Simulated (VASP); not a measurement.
A snapshot from molecular dynamics of BaTiO$_{3}$, step 81; the first frame, the perfect lattice, has an electronic free energy F (no ionic kinetic energy) of -7.764 eV/atom. The Γ point alone samples so small a cell crudely.

Input:

```xyz
40
Lattice="8.0000 0.0000 0.0000 0.0000 8.0000 0.0000 0.0000 0.0000 8.0000" Properties=species:S:1:pos:R:3 pbc="T T T"
Ba     0.0040     7.9993     0.0031
Ba     7.9672     7.9898     3.9681
Ba     0.0113     4.0514     7.9895
Ba     0.0064     4.0161     3.9642
Ba     3.9675     0.0393     0.0041
Ba     3.9796     7.9977     4.0223
Ba     3.9738     4.0413     7.9616
Ba     3.9843     3.9768     3.9844
Ti     2.0450     2.0695     1.8861
Ti     1.8901     2.0721     5.9073
Ti     2.0225     6.0009     2.1129
Ti     1.8599     6.0802     6.0635
Ti     6.0683     2.1361     1.8703
Ti     5.9105     2.0939     5.8844
Ti     5.9790     6.2378     1.8655
Ti     5.8904     6.0482     5.8793
O      2.1888     7.7938     2.1684
O      0.0185     1.7984     2.2526
O      1.9360     1.8084     0.1149
O      1.9446     7.9272     6.0891
O      7.9719     1.8683     6.0573
O      2.2046     1.9116     4.0977
O      2.1304     3.8941     2.1458
O      0.1582     5.8125     2.0988
O      2.0345     5.7872     0.0002
O      2.0263     3.9529     6.1569
O      0.0606     5.8588     5.9905
O      2.1136     5.7401     4.0804
O      6.0339     7.9785     2.0988
O      3.9239     1.8633     2.1264
O      6.1795     1.9772     0.0995
O      6.0662     7.8721     6.1707
O      3.9986     1.7511     6.2508
O      6.1669     1.9539     4.0611
O      6.1502     3.8912     2.1784
O      4.1620     5.8183     1.9313
O      6.0894     5.9587     0.0871
O      6.1560     3.8819     6.1417
O      4.1050     5.7938     6.0129
O      6.0899     5.9367     4.0587
```

Method: PBE GGA, VASP's PBE PAW potentials (set 64) (plane waves; VASP). Settings: PREC = Normal, LREAL = Auto, ISYM = 0, EDIFF = 1E-5, 400 eV cut-off, 1×1×1 Γ-centred mesh, Fermi-Dirac smearing of 0.035 eV, potentials Ba_sv Ti O.

### Question
Give F per atom of this frame and the forces (eV/Å).

### Answer
-7.806 eV/atom.
```tsv
atom	Fx	Fy	Fz
Ba1	0.00	0.03	-0.03
Ba2	0.33	-0.18	0.71
Ba3	0.03	-0.18	0.17
Ba4	0.12	-0.32	0.43
Ba5	0.04	-0.71	0.26
Ba6	0.22	-0.02	0.26
Ba7	0.33	-0.26	0.19
Ba8	0.47	-0.01	-0.07
Ti9	-0.81	0.44	1.54
Ti10	-0.36	0.85	-0.13
Ti11	-0.86	0.18	-0.94
Ti12	0.18	-0.11	-0.65
Ti13	-0.35	-0.82	1.60
Ti14	0.31	-0.78	0.01
Ti15	-0.57	-3.20	1.03
Ti16	0.75	0.65	0.41
O17	-0.50	0.53	-0.22
O18	0.92	0.64	-1.22
O19	0.10	0.23	-0.74
O20	0.57	-0.34	-0.08
O21	1.35	0.12	-0.04
O22	-0.95	-0.14	0.89
O23	-0.32	-0.67	-0.61
O24	-0.37	0.70	-0.45
O25	0.39	0.83	0.60
O26	0.19	-2.12	-0.36
O27	-0.16	0.05	0.22
O28	0.25	0.79	0.06
O29	-0.15	1.36	0.05
O30	1.72	0.18	-0.72
O31	-0.40	-0.32	-0.84
O32	-0.15	0.14	-0.42
O33	0.87	1.36	-1.12
O34	-1.34	-0.34	1.16
O35	-0.61	0.59	-0.57
O36	-0.32	0.15	0.73
O37	0.56	-0.21	-0.72
O38	-0.86	0.42	-0.24
O39	-0.68	0.34	0.22
O40	0.04	0.15	-0.35
```

The cell is a supercell, built from BaTiO3 (cubic perovskite, the ideal cubic form; the compound distorts at low or room temperature). Its lattice is the typed one, not relaxed at this level.
